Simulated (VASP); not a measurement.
# BaLiF3 (P1) in VASP: single point with HSE06

Aim: the single point of BaLiF3 with HSE06.

Everything below comes from runs of VASP 6.6.1. Logs are shortened: lines on timing, memory, paths and dates and some standing lists are left out, and cuts for length are marked.

## (1) The cell of the first run

The typed cell holds 40 atoms: a = 7.941 Å, b = 7.941 Å, c = 7.941 Å, α = 90.00°, β = 90.00°, γ = 90.00°.

## (2) Single point, HSE06

The input, POSCAR:

```
BaLiF3
1.0
    7.9409130000      0.0000000000      0.0000000000
    0.0000000000      7.9409130000      0.0000000000
    0.0000000000      0.0000000000      7.9409130000
Ba Li F
8 8 24
Direct
    0.0009940000      0.9695580000      0.9967020000
    0.0058020000      0.0013390000      0.4996730000
    0.9734900000      0.4959000000      0.0025600000
    0.9676650000      0.4987200000      0.5014720000
    0.4927200000      0.9699260000      0.9703140000
    0.4948050000      0.0071380000      0.4887680000
    0.4785290000      0.5051050000      0.9975950000
    0.4838710000      0.4664250000      0.4990130000
    0.2059100000      0.2557610000      0.2205740000
    0.2256840000      0.2483690000      0.7595660000
    0.2372380000      0.7276720000      0.2775730000
    0.2348720000      0.7398270000      0.7634380000
    0.7281910000      0.2249390000      0.2427710000
    0.7327880000      0.2808010000      0.7859770000
    0.7078970000      0.7654120000      0.2745430000
    0.7297710000      0.7578830000      0.7239670000
    0.2457750000      0.1631430000      0.9956880000
    0.2019710000      0.2661670000      0.5121210000
    0.2399780000      0.7341890000      0.0135720000
    0.2630810000      0.7227520000      0.5119450000
    0.6986010000      0.2430130000      0.0052670000
    0.7515380000      0.2332120000      0.4949060000
    0.7521570000      0.7258350000      0.0161370000
    0.7370070000      0.7514160000      0.4912620000
    0.9763520000      0.2351110000      0.2040780000
    0.9842290000      0.2540870000      0.7776460000
    0.9636250000      0.7162880000      0.2618160000
    0.9880360000      0.7245170000      0.7388060000
    0.4521740000      0.2577470000      0.2804660000
    0.4852800000      0.2302660000      0.7362790000
    0.5026220000      0.7078460000      0.2338580000
    0.4988730000      0.7493390000      0.7539020000
    0.2161530000      0.9922600000      0.2654810000
    0.2219590000      0.9818850000      0.7590670000
    0.2300650000      0.4799390000      0.2386580000
    0.2631300000      0.4945910000      0.7778420000
    0.6975070000      0.0097020000      0.2672870000
    0.7554380000      0.9886530000      0.7361030000
    0.7300760000      0.4784070000      0.2656250000
    0.7276720000      0.4940830000      0.7733680000
```

The input, INCAR.step1:

```
SYSTEM = BaLiF3
PREC     = Accurate       ! precision mode
ENCUT    = 520            ! plane-wave cutoff, eV
EDIFF    = 1E-5           ! SCF threshold, eV
ISMEAR   = -1             ! smearing method
SIGMA    = 0.05           ! smearing width, eV
LREAL    = Auto         
LASPH    = .True.         ! aspherical terms in the spheres
NELM     = 100            ! most SCF steps
ALGO     = Normal         ! electronic algorithm
ISIF     = 2              ! what is computed and relaxed
LWAVE    = .True.         ! write WAVECAR
LCHARG   = .False.        ! write CHGCAR
GGA      = PE             ! functional
NBANDS   = 162            ! bands
```

The input, INCAR.step2:

```
SYSTEM = BaLiF3
PREC     = Accurate       ! precision mode
ENCUT    = 520            ! plane-wave cutoff, eV
EDIFF    = 1E-6           ! SCF threshold, eV
ISMEAR   = -1             ! smearing method
SIGMA    = 0.05           ! smearing width, eV
LREAL    = Auto         
LASPH    = .True.         ! aspherical terms in the spheres
NELM     = 100            ! most SCF steps
ALGO     = Normal         ! electronic algorithm
ISIF     = 2              ! what is computed and relaxed
LWAVE    = .False.        ! write WAVECAR
LCHARG   = .False.        ! write CHGCAR
GGA      = PE             ! functional
LHFCALC  = .True.         ! exact exchange
HFSCREEN = 0.2079         ! screening, 1/A
PRECFOCK = Fast         
ISTART   = 1            
NBANDS   = 162            ! bands
```

The input, KPOINTS:

```
Automatic mesh
0
Gamma
  1 1 1
  0 0 0
```

Potentials or basis: VASP PAW PBE potentials, release 64 (Ba_sv, Li_sv, F).

On the command line:

```console
> cat potpaw_PBE.64/Ba_sv/POTCAR potpaw_PBE.64/Li_sv/POTCAR potpaw_PBE.64/F/POTCAR > POTCAR
> cp INCAR.step1 INCAR
> mpirun -np 1 vasp_gam > vasp.out
> cp INCAR.step2 INCAR
> mpirun -np 1 vasp_gam > vasp.out
```

OUTCAR:

```text
SYSTEM = BaLiF3
   PREC = Accurate
   ENCUT = 520
   EDIFF = 1E-6
   ISMEAR = -1
   LREAL = Auto
   LASPH = .True.
   NELM = 100
   ISIF = 2
   GGA = PE
   LHFCALC = .True.
   HFSCREEN = 0.2079
   PRECFOCK = Fast
   ISTART = 1

 ion  position               nearest neighbor table
   1  0.001  0.970  0.997-  17 2.48  34 2.58  19 2.67  25 2.68  33 2.74  23 2.77  28 2.83  38 2.85
                            26 2.85  27 2.93  12 3.20  21 3.24  37 3.24   9 3.31  10 3.41  16 3.49
   2  0.006  0.001  0.500-  33 2.50  18 2.62  34 2.69  22 2.73  38 2.74  28 2.91  24 2.92  27 2.97
                            26 2.99  25 3.00  20 3.01  37 3.07  10 3.34  11 3.35   9 3.39  16 3.42
   3  0.973  0.496  0.003-  23 2.54  25 2.62  26 2.62  40 2.67  27 2.70  35 2.77  28 2.77  19 2.84
                            39 2.85  36 2.91  21 2.97  14 3.09   9 3.17  10 3.41  12 3.42  13 3.47
   4  0.968  0.499  0.501-  27 2.57  28 2.61  18 2.62  39 2.66  24 2.72  22 2.72  40 2.88  26 2.93
                            20 2.95  35 2.95  25 3.16  36 3.21  16 3.31  11 3.32  14 3.40  15 3.46
   5  0.493  0.970  0.970-  32 2.45  17 2.50  34 2.73  21 2.73  19 2.77  30 2.78  38 2.80  23 2.85
                            37 2.88  31 2.95  16 3.19  12 3.20  33 3.22  15 3.38  14 3.45  10 3.49
   6  0.495  0.007  0.489-  37 2.38  29 2.61  30 2.65  22 2.72  24 2.80  33 2.84  38 2.86  20 2.92
                            32 2.94  34 3.06  15 3.07  18 3.11  31 3.12  13 3.20  16 3.30  11 3.45
   7  0.479  0.505  0.998-  36 2.44  31 2.48  19 2.63  40 2.66  21 2.72  32 2.74  35 2.76  23 2.80
                            39 2.93  29 2.99  30 3.01  14 3.17  12 3.27  17 3.28  11 3.43   9 3.43
   8  0.484  0.466  0.499-  29 2.41  30 2.66  20 2.69  39 2.70  18 2.75  22 2.82  36 2.83  31 2.85
                            35 2.89  40 2.92  32 3.03  24 3.03  11 3.35  14 3.36  10 3.39  13 3.40
   9  0.206  0.256  0.221-  35 1.80  25 1.83  17 1.96  29 2.01  33 2.12   3 3.17   1 3.31   2 3.39
                             7 3.43   4 3.50   8 3.54
  10  0.226  0.248  0.760-  26 1.92  18 1.98  36 1.98  17 2.00  30 2.07  34 2.12   2 3.34   8 3.39
                             3 3.41   1 3.41   7 3.43   5 3.49   4 3.51   6 3.59
  11  0.237  0.728  0.278-  20 1.87  35 1.99  19 2.10  33 2.11  31 2.14  27 2.18   4 3.32   2 3.35
                             8 3.35   7 3.43   6 3.45   1 3.49   3 3.54
  12  0.235  0.740  0.763-  34 1.93  36 1.96  28 1.97  19 1.99  20 2.01  32 2.10   1 3.20   5 3.20
                             7 3.27   3 3.42   2 3.47   4 3.53   8 3.61
  13  0.728  0.225  0.243-  37 1.74  21 1.91  25 2.00  22 2.01  39 2.02  29 2.23   6 3.20   8 3.40
                             3 3.47   2 3.49   5 3.50   4 3.54   1 3.55   7 3.56
  14  0.733  0.281  0.786-  40 1.70  21 1.79  26 2.01  30 2.04   3 3.09   7 3.17   8 3.36   4 3.40
                             5 3.45   1 3.67
  15  0.708  0.765  0.275-  31 1.72  24 1.74  37 1.94  27 2.07  23 2.11   6 3.07   5 3.38   8 3.46
                             4 3.46   2 3.51   7 3.53   1 3.59
  16  0.730  0.758  0.724-  38 1.85  24 1.85  32 1.85  28 2.07  40 2.13   5 3.19   6 3.30   4 3.31
                             2 3.42   1 3.49   8 3.52   7 3.57   3 3.60
  17  0.246  0.163  0.996-   9 1.96  10 2.00   1 2.48   5 2.50   7 3.28
  18  0.202  0.266  0.512-  10 1.98   2 2.62   4 2.62   8 2.75   6 3.11
  19  0.240  0.734  0.014-  12 1.99  11 2.10   7 2.63   1 2.67   5 2.77   3 2.84
  20  0.263  0.723  0.512-  11 1.87  12 2.01   8 2.69   6 2.92   4 2.95   2 3.01
  21  0.699  0.243  0.005-  14 1.79  13 1.91   7 2.72   5 2.73   3 2.97   1 3.24
  22  0.752  0.233  0.495-  13 2.01   6 2.72   4 2.72   2 2.73   8 2.82
  23  0.752  0.726  0.016-  15 2.11   3 2.54   1 2.77   7 2.80   5 2.85
  24  0.737  0.751  0.491-  15 1.74  16 1.85   4 2.72   6 2.80   2 2.92   8 3.03
  25  0.976  0.235  0.204-   9 1.83  13 2.00   3 2.62   1 2.68   2 3.00   4 3.16
  26  0.984  0.254  0.778-  10 1.92  14 2.01   3 2.62   1 2.85   4 2.93   2 2.99
  27  0.964  0.716  0.262-  15 2.07  11 2.18   4 2.57   3 2.70   1 2.93   2 2.97
  28  0.988  0.725  0.739-  12 1.97  16 2.07   4 2.61   3 2.77   1 2.83   2 2.91
  29  0.452  0.258  0.280-   9 2.01  13 2.23   8 2.41   6 2.61   7 2.99
  30  0.485  0.230  0.736-  14 2.04  10 2.07   6 2.65   8 2.66   5 2.78   7 3.01
  31  0.503  0.708  0.234-  15 1.72  11 2.14   7 2.48   8 2.85   5 2.95   6 3.12
  32  0.499  0.749  0.754-  16 1.85  12 2.10   5 2.45   7 2.74   6 2.94   8 3.03
  33  0.216  0.992  0.265-  11 2.11   9 2.12   2 2.50   1 2.74   6 2.84   5 3.22
  34  0.222  0.982  0.759-  12 1.93  10 2.12   1 2.58   2 2.69   5 2.73   6 3.06
  35  0.230  0.480  0.239-   9 1.80  11 1.99   7 2.76   3 2.77   8 2.89   4 2.95
  36  0.263  0.495  0.778-  12 1.96  10 1.98   7 2.44   8 2.83   3 2.91   4 3.21
  37  0.698  0.010  0.267-  13 1.74  15 1.94   6 2.38   5 2.88   2 3.07   1 3.24
  38  0.755  0.989  0.736-  16 1.85   2 2.74   5 2.80   1 2.85   6 2.86
  39  0.730  0.478  0.266-  13 2.02   4 2.66   8 2.70   3 2.85   7 2.93
  40  0.728  0.494  0.773-  14 1.70  16 2.13   7 2.66   3 2.67   4 2.88   8 2.92

  LATTYP: Found a simple cubic cell.
 ALAT       =     7.9409130000

  Lattice vectors:

 A1 = (   7.9409130000,   0.0000000000,   0.0000000000)
 A2 = (   0.0000000000,   7.9409130000,   0.0000000000)
 A3 = (   0.0000000000,   0.0000000000,   7.9409130000)

Analysis of symmetry for initial positions (statically):
[... 168 lines left out ...]
   PREC   = accura    normal or accurate (medium, high low for compatibility)
   ISTART =      1    job   : 0-new  1-cont  2-samecut
   ICHARG =      0    charge: 1-file 2-atom 10-const
   ISPIN  =      1    spin polarized calculation?
   LNONCOLLINEAR =      F non collinear calculations
   LSORBIT =      F    spin-orbit coupling
   LASPH  =      T    aspherical Exc in radial PAW
   ENCUT  =  520.0 eV  38.22 Ry    6.18 a.u.  14.76 14.76 14.76*2*pi/ulx,y,z
   NELM   =    100;   NELMIN=  2; NELMDL=  0     # of ELM steps
   EDIFF  = 0.1E-05   stopping-criterion for ELM
   LREAL  =      T    real-space projection
   EDIFFG = 0.1E-04   stopping-criterion for IOM
   NSW    =      0    number of steps for IOM
   IBRION =     -1    ionic relax: 0-MD 1-quasi-New 2-CG
   NFREE  =      0    steps in history (QN), initial steepest desc. (CG)
   ISIF   =      2    stress and relaxation
   ISYM   =      3    0-nonsym 1-usesym 2-fastsym
   POTIM  = 0.5000    time-step for ionic-motion
   TEBEG  =    0.0;   TEEND  =   0.0 temperature during run
   PSTRESS=    0.0 pullay stress
   NELECT =     272.0000    total number of electrons
   NUPDOWN=      -1.0000    fix difference up-down
   EMIN   =  10.00;   EMAX   =-10.00  energy-range for DOS
   EFERMI =   0.00;   METHOD = LEGACY
   ISMEAR =    -1;   SIGMA  =   0.05  broadening in eV -4-tet -1-fermi 0-gaus
   EFERMI_NEDOS =   21; number of points for ismear=-14 and -15
   IALGO  =     38    algorithm
   IMIX   =      1    mixing-type and parameters
     AMIX     =   0.40;   BMIX     =  1.00
     AMIX_MAG =   1.60;   BMIX_MAG =  1.00
  volume/ion in A,a.u.               =      12.52        84.48
  Fermi-wavevector in a.u.,A,eV,Ry     =   1.335757  2.524214 24.276140  1.784246
  Thomas-Fermi vector in A             =   2.464436
   LORBIT       =      0    0 simple, 1 ext, 2 COOP (PROOUT), +10 PAW based schemes
   GGA     = PE    functional components
   LHFCALC =     T    Hartree Fock is set to
   PRECFOCK=fast      Normal, Fast or Accurate (Low or Medium for compatibility)
   ENCUT4O =  -1.0   cutoff for four orbital integrals eV
   NKREDX  =     1    reduce k-point grid by
   NKREDY  =     1    reduce k-point grid by
   NKREDZ  =     1    reduce k-point grid by
   AEXX    =    0.2500 exact exchange contribution
   HFSCREEN=    0.2079 screening length (either q_TF or 0.3 A-1)
   HFSCREENC=   0.2079 screening length for correlation (either q_TF or 0.3 A-1)
   ENCUTFOCK=  -1.0 apply spherical cutoff to Coloumb kernel
   IVDW    =     0    specifies the selected vdW correction
   LEPSILON=     F    determine dielectric tensor
   LRPA    =     F    only Hartree local field effects (RPA)
 non-spin polarized calculation
  energy-cutoff  :      520.00
  volume of cell :      500.74
 maximum number of plane-waves:      6759
 NGX is ok and might be reduce to    60
  NGX = 30; NGY = 30; NGZ = 30

 number of electron     272.0000029 magnetization

 Free energy of the ion-electron system (eV)
  ---------------------------------------------------
  ext. energy  EPLUGINS =         0.00000000
  ---------------------------------------------------
  free energy    TOTEN  =      -250.10668574 eV

  energy without entropy =     -250.10668574  energy(sigma->0) =     -250.10668574

 E-fermi :  -0.2960     XC(G=0):  -8.3222

 val. band max:       -1.6305909604   @ k =   0.0000   0.0000   0.0000
 cond. band min:       6.9308390349   @ k =   0.0000   0.0000   0.0000
 fundamental gap:      8.5614299953
 Fermi energy:        -0.2959514135

 k-point     1 :       0.0000    0.0000    0.0000
  band No.  band energies     occupation
      1     -45.5272      2.00000
      2     -45.2809      2.00000
      3     -45.1948      2.00000
      4     -45.0961      2.00000
      5     -45.0301      2.00000
      6     -44.8712      2.00000
[... 140 lines left out ...]
    147       8.7486      0.00000
    148       8.8038      0.00000
 [bands above 148 left out]

------------------------ aborting loop because EDIFF is reached ----------------------------------------

  FORCE on cell =-STRESS in cart. coord.  units (eV):
  Direction    XX          YY          ZZ          XY          YZ          ZX
  --------------------------------------------------------------------------------------
  -------------------------------------------------------------------------------------
  Total       19.1981274     22.8095141     22.8684550     -1.2647807      3.6583027     -1.2505556
  in kB       61.4268348     72.9819231     73.1705119     -4.0468258     11.7052019     -4.0013108
  external PRESSURE =      69.1930899 kB  Pullay stress =       0.0000000 kB

 VOLUME and BASIS-vectors are now :
 -----------------------------------------------------------------------------
  energy-cutoff  :      520.00
  volume of cell :      500.74
      direct lattice vectors                 reciprocal lattice vectors
     7.940913000  0.000000000  0.000000000     0.125930104  0.000000000  0.000000000
     0.000000000  7.940913000  0.000000000     0.000000000  0.125930104  0.000000000
     0.000000000  0.000000000  7.940913000     0.000000000  0.000000000  0.125930104

 POSITION                                       TOTAL-FORCE (eV/Angst)
 -----------------------------------------------------------------------------------
      0.00789      7.69918      7.91472        -1.106511      0.119575      0.215045
      0.04607      0.01063      3.96786        -0.959185     -0.147846      0.405152
      7.73040      3.93790      0.02033         0.024924      0.056740      0.434312
      7.68414      3.96029      3.98215         0.136503     -0.376674     -0.165535
      3.91265      7.70210      7.70518         0.480841      0.928300      1.067054
      3.92920      0.05668      3.88126        -0.957005     -0.513697      0.965485
[... 32 lines left out ...]
      5.79747      3.79899      2.10931         0.113089     -0.356292     -0.054976
      5.77838      3.92347      6.14125         0.011819      0.692811     -0.876341
 -----------------------------------------------------------------------------------
    total drift:                                0.009264      0.146087      0.020327

  FREE ENERGIE OF THE ION-ELECTRON SYSTEM (eV)
  ---------------------------------------------------
  free  energy   TOTEN  =      -250.1066857443 eV

  energy  without entropy=     -250.1066857443  energy(sigma->0) =     -250.10668574
```

Wall time 16 min (1 thread of AMD EPYC 7R43 (Zen 3), shared host); peak memory 0.62 GiB.

Results:

```yaml
Free_energy: -250.1067 eV
Largest_force: 1.925 eV/Å
Band_gap_on_the_k_mesh: 8.56 eV
```

Forces in eV/Å, atoms in the order of the input:
```
Ba  -1.107  0.120  0.215
Ba  -0.959 -0.148  0.405
Ba   0.025  0.057  0.434
Ba   0.137 -0.377 -0.166
Ba   0.481  0.928  1.067
Ba  -0.957 -0.514  0.965
Ba   0.890 -1.060  0.785
Ba  -0.019  1.206  0.297
Li   0.669 -0.675  0.361
Li   0.203 -0.160  0.106
Li   0.021 -0.004 -0.573
Li   0.104 -0.364 -0.498
Li   0.186  1.198 -0.138
Li   0.110 -1.608 -0.587
Li   1.051 -0.571 -0.959
Li   0.415 -0.329  0.381
F    0.256  1.881  0.316
F    0.140 -0.321  0.123
F   -0.339  0.433 -0.174
F   -0.415  0.263 -0.382
F    0.079 -0.238  0.129
F    0.090  0.285  0.277
F   -0.432  0.825 -0.441
F   -0.331 -0.011  0.859
F   -0.091 -0.219  0.481
F   -0.086 -0.031 -0.102
F    1.002  0.906  0.069
F    0.115  0.236  0.144
F    0.393 -0.822 -0.808
F   -0.059 -0.033  0.053
F   -1.364  1.007  0.708
F   -0.246 -0.214 -0.371
F    0.489 -0.662  0.167
F    0.195 -0.384 -1.055
F   -0.460  0.607 -0.001
F   -0.930 -0.346 -0.467
F    0.809 -1.187 -1.138
F   -0.190 -0.014  0.446
F    0.113 -0.356 -0.055
F    0.012  0.693 -0.876
```

Caveat: the k points lie up to 0.79 Å⁻¹ apart; the cutoff is under 1.25 times the usual one of these potentials, so pressure, stress and relaxed cells hold a basis-set (Pulay) error; the PAW data sets were made with another functional, which shifts forces and pressure a little; spin-orbit coupling is left out, which moves the levels of the heavy elements; an odd mesh through Γ misses points on the zone boundary, where band edges can lie.
